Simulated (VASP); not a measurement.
The cell holds one SnSe2 (1T layered) monolayer, with vacuum along c. Ionisation potential and electron affinity count from the cell's own band edges, surface states included.

```
SnSe2
1.0
    3.84154     0.00000     0.00000
   -1.92077     3.32688     0.00000
    0.00000     0.00000    20.42338
Se Sn
2 1
Direct
  0.66667   0.33333   0.42307
  0.33333   0.66667   0.57693
  0.00000   0.00000   0.50000
```

The numbers are results of r2SCAN meta-GGA, VASP's PBE PAW potentials (set 64) (plane waves; VASP), not measurements. Run with 400 eV cut-off, 12×12×1 Γ-centred mesh, Gaussian smearing of 0.050 eV, potentials Se Sn_d.

Problem. Predict its energy to cut it from the bulk, per area, ionisation potential, electron affinity.

Solution. 
```
Quantity                                       Value
----------------------------------------  ----------
energy to cut it from the bulk, per area  4.1 meV/Å²
ionisation potential                         6.39 eV
electron affinity                            5.25 eV
```

The cell is a sheet with vacuum, built from SnSe2 (1T layered). No dispersion correction was added to r2SCAN, so long-range van der Waals attraction between the layers is missing and the energy to cut the sheet from the bulk comes out too low.
